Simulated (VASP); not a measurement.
Input:

```
InP
1.0
    0.00000     2.91841     2.97797
    2.91841     0.00000     2.97797
    2.91841     2.91841     0.00000
In P
1 1
Direct
  0.00000   0.00000   0.00000
  0.25000   0.25000   0.25000
```

Level of theory: PBE GGA, VASP's PBE PAW potentials (set 64) (plane waves; VASP). Run with 480 eV cut-off, 8×8×8 Γ-centred mesh, Gaussian smearing of 0.050 eV, potentials In_d P.

**Question.** Give the stress tensor in GPa (positive for a compressed cell).

**Answer.** 
```
2.99  0.00  0.00
0.00  2.99  0.00
0.00  0.00  2.15
```
The pressure is its mean diagonal, 2.71 GPa.

The compound is InP in the zinc blende structure. This cell was strained or had an atom moved on purpose.
